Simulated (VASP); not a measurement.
# Sc3MoS2 (an interface model) in VASP: a series of runs

One crystal, Sc3MoS2 (an interface model), is run at these levels: PBEsol+D4; tasks: single point, relaxation of the atoms.

Everything below comes from runs of VASP 6.6.1. Logs are shortened: lines on timing, memory, paths and dates and some standing lists are left out, and cuts for length are marked.

## Step 1: Starting point

The cell holds a interface, 6 atoms: a = 3.125 Å, b = 3.125 Å, c = 25.083 Å, α = 90.00°, β = 90.00°, γ = 120.00°.

The cell was built by a generator and needn't be a form met in nature.

## Step 2: Single point, PBEsol+D4

INCAR

```
  ALGO = Fast
  DIPOL = 0.5 0.5 0.503
  EDIFF = 1E-7
  ENCUT = 520
  GGA = PS
  IDIPOL = 3
  ISIF = 2
  ISMEAR = 1
  IVDW = 13
  LASPH = T
  LCHARG = F
  LDIPOL = T
  LREAL = F
  LWAVE = F
  NBANDS = 38
  NELM = 100
  PREC = Accurate
  SIGMA = 0.1
```

KPOINTS

```
k-points
0
Gamma
  12 12 1
```

POSCAR

```
Sc3MoS2
1.0
    3.1251716797      0.0000000000      0.0000000000
   -1.5625858399      2.7064780658      0.0000000000
    0.0000000000      0.0000000000     25.0826816454
Sc S Mo
3 2 1
Direct
    0.3333333333      0.6666666667      0.2790770181
    0.6666666667      0.3333333333      0.3802905372
    0.3333333333      0.6666666667      0.4864190029
    0.6666666667      0.3333333333      0.5583614033
    0.6666666667      0.3333333333      0.6864418449
    0.3333333333      0.6666666667      0.6245397575
```

Potentials or basis: VASP PAW PBE potentials, release 64 (Sc_sv, S, Mo_sv).

Started as:

```sh
$ cat potpaw_PBE.64/Sc_sv/POTCAR potpaw_PBE.64/S/POTCAR potpaw_PBE.64/Mo_sv/POTCAR > POTCAR
$ mpirun -np 1 vasp_std > vasp.out
```

OUTCAR:

```text
EDIFF = 1E-7
   ENCUT = 520
   GGA = PS
   ISIF = 2
   ISMEAR = 1
   IVDW = 13
   LASPH = T
   LREAL = F
   NELM = 100
   PREC = Accurate

 ion  position               nearest neighbor table
   1  0.333  0.667  0.279-   2 3.11   2 3.11   2 3.11
   2  0.667  0.333  0.380-   1 3.11   1 3.11   1 3.11   3 3.22   3 3.22   3 3.22
   3  0.333  0.667  0.486-   4 2.55   4 2.55   4 2.55   2 3.22   2 3.22   2 3.22
   4  0.667  0.333  0.558-   6 2.45   6 2.45   6 2.45   3 2.55   3 2.55   3 2.55
   5  0.667  0.333  0.686-   6 2.38   6 2.38   6 2.38
   6  0.333  0.667  0.625-   5 2.38   5 2.38   5 2.38   4 2.45   4 2.45   4 2.45

  LATTYP: Found a hexagonal cell.
 ALAT       =     3.1251716797
 C/A-ratio  =     8.0260171972

  Lattice vectors:

 A1 = (   3.1251716797,   0.0000000000,   0.0000000000)
 A2 = (  -1.5625858399,   2.7064780658,   0.0000000000)
 A3 = (   0.0000000000,   0.0000000000,  25.0826816454)

Analysis of symmetry for initial positions (statically):
=====================================================================
 Subroutine PRICEL returns:
 Original cell was already a primitive cell.

 Routine SETGRP: Setting up the symmetry group for a
 hexagonal supercell.

 Subroutine GETGRP returns: Found  6 space group operations
 (whereof  6 operations were pure point group operations)
 out of a pool of 24 trial point group operations.

The static configuration has the point symmetry C_3v.

Analysis of symmetry for dynamics (positions and initial velocities):
=====================================================================
 Subroutine PRICEL returns:
 Original cell was already a primitive cell.

 Routine SETGRP: Setting up the symmetry group for a
 hexagonal supercell.

 Subroutine GETGRP returns: Found  6 space group operations
 (whereof  6 operations were pure point group operations)
 out of a pool of 24 trial point group operations.

The dynamic configuration has the point symmetry C_3v.

 Subroutine INISYM returns: Found  6 space group operations
 (whereof  6 operations are pure point group operations),
 and found     1 'primitive' translations

----------------------------------------------------------------------------------------

                                     Primitive cell

  volume of cell :     212.1546

  direct lattice vectors                    reciprocal lattice vectors
     3.125171680  0.000000000  0.000000000     0.319982421  0.184741937  0.000000000
    -1.562585840  2.706478066  0.000000000     0.000000000  0.369483874  0.000000000
     0.000000000  0.000000000 25.082681645     0.000000000  0.000000000  0.039868145

  length of vectors
     3.125171680  3.125171680 25.082681645     0.369483874  0.369483874  0.039868145

  position of ions in fractional coordinates (direct lattice)
     0.333333333  0.666666667  0.279077018
     0.666666667  0.333333333  0.380290537
     0.333333333  0.666666667  0.486419003
     0.666666667  0.333333333  0.558361403
     0.666666667  0.333333333  0.686441845
     0.333333333  0.666666667  0.624539758

  ion indices of the primitive-cell ions
   primitive index   ion index
                 1           1
                 2           2
                 3           3
                 4           4
                 5           5
                 6           6

----------------------------------------------------------------------------------------

 KPOINTS: k-points

Automatic generation of k-mesh.
 Grid dimensions read from file:
 generate k-points for:   12   12    1

 Generating k-lattice:

  Cartesian coordinates                     Fractional coordinates (reciprocal lattice)
     0.026665202  0.015395161  0.000000000     0.083333333  0.000000000  0.000000000
     0.000000000  0.030790323  0.000000000     0.000000000  0.083333333  0.000000000
     0.000000000  0.000000000  0.039868145     0.000000000  0.000000000  1.000000000

  Length of vectors
     0.030790323  0.030790323  0.039868145

  Shift w.r.t. Gamma in fractional coordinates (k-lattice)
     0.000000000  0.000000000  0.000000000

 Subroutine IBZKPT returns following result:
 ===========================================

 Found     19 irreducible k-points:

 Following reciprocal coordinates:
            Coordinates               Weight
  0.000000  0.000000  0.000000      1.000000
  0.083333  0.000000  0.000000      6.000000
  0.166667  0.000000  0.000000      6.000000
  0.250000  0.000000  0.000000      6.000000
  0.333333  0.000000  0.000000      6.000000
  0.416667  0.000000  0.000000      6.000000
[... 11 lines left out ...]
  0.333333  0.250000  0.000000     12.000000
  0.333333  0.333333  0.000000      2.000000
   k-points           NKPTS =     19   k-points in BZ     NKDIM =     19   number of bands    NBANDS=     38
   number of dos      NEDOS =    301   number of ions     NIONS =      6
   total plane-waves  NPLWV = 110592
   dimension x,y,z NGX =    24 NGY =   24 NGZ =  192
   dimension x,y,z NGXF=    48 NGYF=   48 NGZF=  384
   ions per type =               3   2   1
   NGX,Y,Z   is equivalent  to a cutoff of  12.77, 12.77, 12.73 a.u.
   NGXF,Y,Z  is equivalent  to a cutoff of  25.53, 25.53, 25.45 a.u.
 SYSTEM =  unknown system
   PREC   = accura    normal or accurate (medium, high low for compatibility)
   ISTART =      0    job   : 0-new  1-cont  2-samecut
   ICHARG =      2    charge: 1-file 2-atom 10-const
   ISPIN  =      1    spin polarized calculation?
   LNONCOLLINEAR =      F non collinear calculations
   LSORBIT =      F    spin-orbit coupling
   LASPH  =      T    aspherical Exc in radial PAW
   ENCUT  =  520.0 eV  38.22 Ry    6.18 a.u.   5.81  5.81 46.64*2*pi/ulx,y,z
   NELM   =    100;   NELMIN=  2; NELMDL= -5     # of ELM steps
   EDIFF  = 0.1E-06   stopping-criterion for ELM
   LREAL  =      F    real-space projection
   EDIFFG = 0.1E-05   stopping-criterion for IOM
   NSW    =      0    number of steps for IOM
   IBRION =     -1    ionic relax: 0-MD 1-quasi-New 2-CG
   NFREE  =      0    steps in history (QN), initial steepest desc. (CG)
   ISIF   =      2    stress and relaxation
   ISYM   =      2    0-nonsym 1-usesym 2-fastsym
   POTIM  = 0.5000    time-step for ionic-motion
   TEBEG  =    0.0;   TEEND  =   0.0 temperature during run
   PSTRESS=    0.0 pullay stress
   NELECT =      59.0000    total number of electrons
   NUPDOWN=      -1.0000    fix difference up-down
   EMIN   =  10.00;   EMAX   =-10.00  energy-range for DOS
   EFERMI =   0.00;   METHOD = LEGACY
   ISMEAR =     1;   SIGMA  =   0.10  broadening in eV -4-tet -1-fermi 0-gaus
   EFERMI_NEDOS =   21; number of points for ismear=-14 and -15
   IALGO  =     68    algorithm
   IMIX   =      4    mixing-type and parameters
     AMIX     =   0.40;   BMIX     =  1.00
     AMIX_MAG =   1.60;   BMIX_MAG =  1.00
  volume/ion in A,a.u.               =      35.36       238.61
  Fermi-wavevector in a.u.,A,eV,Ry     =   1.068582  2.019328 15.536064  1.141869
  Thomas-Fermi vector in A             =   2.204235
   LORBIT       =      0    0 simple, 1 ext, 2 COOP (PROOUT), +10 PAW based schemes
   GGA     = PS    functional components
   LHFCALC =     F    Hartree Fock is set to
   AEXX    =    0.0000 exact exchange contribution
   IVDW    =    13    specifies the selected vdW correction
   LEPSILON=     F    determine dielectric tensor
   LRPA    =     F    only Hartree local field effects (RPA)
 non-spin polarized calculation
 RMM-DIIS sequential band-by-band and
 Methfessel and Paxton  Order N= 1 SIGMA  =   0.10
  energy-cutoff  :      520.00
  volume of cell :      212.15
 maximum number of plane-waves:      5741
 NGX is ok and might be reduce to    24
   NGX = 11   NGY = 11   NGZ = 93

 dipolmoment           0.000000      0.000000     -0.013205 electrons x Angstroem

 number of electron      59.0000006 magnetization

 dipolmoment           0.000000      0.000000      0.046462 electrons x Angstroem

 Free energy of the ion-electron system (eV)
  ---------------------------------------------------
  ext. energy  EPLUGINS =         0.00000000
  ---------------------------------------------------
  free energy    TOTEN  =       -42.87685261 eV

  energy without entropy =      -42.86820018  energy(sigma->0) =      -42.87396847

 E-fermi :   1.6620     XC(G=0):  -6.3470

 val. band max:        1.6593344960   @ k =   0.2500   0.0833   0.0000
 cond. band min:       1.6655477498   @ k =   0.1667   0.1667   0.0000
 fundamental gap:      0.0062132538
 Fermi energy:         1.6619963734

 k-point     1 :       0.0000    0.0000    0.0000
  band No.  band energies     occupation
      1     -60.3207      2.00000
      2     -47.5599      2.00000
      3     -47.2778      2.00000
      4     -47.0962      2.00000
      5     -34.5915      2.00000
      6     -34.2431      2.00000
[... 30 lines left out ...]
     37       3.6648      0.00000
     38       3.6822      0.00000

 k-point     2 :       0.0833    0.0000    0.0000
  band No.  band energies     occupation
      1     -60.3175      2.00000
      2     -47.5552      2.00000
      3     -47.2727      2.00000
      4     -47.0917      2.00000
      5     -34.5854      2.00000
      6     -34.2741      2.00000
[... 30 lines left out ...]
     37       3.4906     -0.00000
     38       3.7433      0.00000

 k-point     3 :       0.1667    0.0000    0.0000
  band No.  band energies     occupation
      1     -60.3087      2.00000
      2     -47.5422      2.00000
      3     -47.2590      2.00000
      4     -47.0796      2.00000
      5     -34.5687      2.00000
      6     -34.3582      2.00000
[... 30 lines left out ...]
     37       3.5807     -0.00000
[... 576 lines left out ...]
 k-point    18 :       0.3333    0.2500    0.0000
  band No.  band energies     occupation
      1     -60.2682      2.00000
      2     -47.4823      2.00000
      3     -47.1952      2.00000
      4     -47.0233      2.00000
      5     -34.6146      2.00000
      6     -34.4913      2.00000
[... 30 lines left out ...]
     37       3.6639      0.00000
     38       4.4033      0.00000

 k-point    19 :       0.3333    0.3333    0.0000
  band No.  band energies     occupation
      1     -60.2666      2.00000
      2     -47.4799      2.00000
      3     -47.1927      2.00000
      4     -47.0211      2.00000
      5     -34.5795      2.00000
      6     -34.5323      2.00000
[... 30 lines left out ...]
     37       3.7562      0.00000
     38       4.4552      0.00000

------------------------ aborting loop because EDIFF is reached ----------------------------------------

 vacuum level on the upper side and lower side of the slab       (xc-potential included)         0.344        -0.694

  DFT-D4 for vdW energy calculation

  Edisp (eV):   -1.15765

  FORCE on cell =-STRESS in cart. coord.  units (eV):
  Direction    XX          YY          ZZ          XY          YZ          ZX
  --------------------------------------------------------------------------------------
  -------------------------------------------------------------------------------------
  Total       2.70892     2.70892     0.05574    -0.00000     0.00000    -0.00000
  in kB      20.45760    20.45760     0.42092    -0.00000     0.00000    -0.00000
  external pressure =       13.78 kB  Pullay stress =        0.00 kB

 VOLUME and BASIS-vectors are now :
 -----------------------------------------------------------------------------
  energy-cutoff  :      520.00
  volume of cell :      212.15
      direct lattice vectors                 reciprocal lattice vectors
     3.125171680  0.000000000  0.000000000     0.319982421  0.184741937  0.000000000
    -1.562585840  2.706478066  0.000000000     0.000000000  0.369483874  0.000000000
     0.000000000  0.000000000 25.082681645     0.000000000  0.000000000  0.039868145

 POSITION                                       TOTAL-FORCE (eV/Angst)
 -----------------------------------------------------------------------------------
     -0.00000      1.80432      7.00000         0.000000     -0.000000     -0.002707
      1.56259      0.90216      9.53871         0.000000     -0.000000      0.001641
     -0.00000      1.80432     12.20069        -0.000000     -0.000000     -0.045113
      1.56259      0.90216     14.00520         0.000000     -0.000000      0.020417
      1.56259      0.90216     17.21780        -0.000000      0.000000     -0.006627
     -0.00000      1.80432     15.66513        -0.000000     -0.000000      0.032389
 -----------------------------------------------------------------------------------
    total drift:                                0.000000     -0.000000      0.000555

  FREE ENERGIE OF THE ION-ELECTRON SYSTEM (eV)
  ---------------------------------------------------
  free  energy   TOTEN  =       -44.0345009254 eV

  energy  without entropy=      -44.0258484983  energy(sigma->0) =      -44.03161678

 vacuum level on the upper side and lower side of the slab         6.137         5.076
```

It took 4.3 min on 1 thread of Intel Xeon 6975P-C (Granite Rapids), shared host; peak memory 0.42 GiB.

Results:

```
Free energy                : -44.0345 eV
Largest force              : 0.045 eV/Å
Band gap on the k mesh     : none (metal or under the smearing width)
Dispersion energy per atom : -0.193 eV
```

Forces in eV/Å, atoms in the order of the input:
```
Sc   0.000  0.000 -0.003
Sc   0.000  0.000  0.002
Sc   0.000  0.000 -0.045
S    0.000  0.000  0.020
S    0.000  0.000 -0.007
Mo   0.000  0.000  0.032
```

Caveat: the PAW data sets were made with another functional, which shifts forces and pressure a little.

(Part 1 of 3 ends here.)
